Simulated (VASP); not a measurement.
Input:

```yaml
crystal:
  lattice:
    - [1.84727, 1.06652, 8.52103]
    - [-1.84727, 1.06652, 8.52103]
    - [0.00000, -2.13305, 8.52103]
  atoms:
    - { symbol: Ga, position: [0.95319, 0.95319, 0.95319] }
    - { symbol: Ga, position: [0.04646, 0.04646, 0.04646] }
    - { symbol: Se, position: [0.24233, 0.24233, 0.24233] }
    - { symbol: Se, position: [0.42403, 0.42403, 0.42403] }
```

All values below come from PBEsol GGA, VASP's PBE PAW potentials (set 64) (plane waves; VASP 6.6.1). Numerical set-up: 300 eV cut-off, 6×6×6 Γ-centred mesh, Gaussian smearing of 0.010 eV, potentials Ga_d Se.

At this cut-off the stress carries a Pulay error, which pulls relaxed volumes low.

Give the stress tensor in GPa (positive for a compressed cell).

```
3.36  0.00  0.00
0.00  3.36  0.00
0.00  0.00  3.35
```
The pressure is its mean diagonal, 3.36 GPa.

The structure comes from a computed database's GaSe entry; how it stands against other phases isn't given here. The cell was not relaxed at this level.
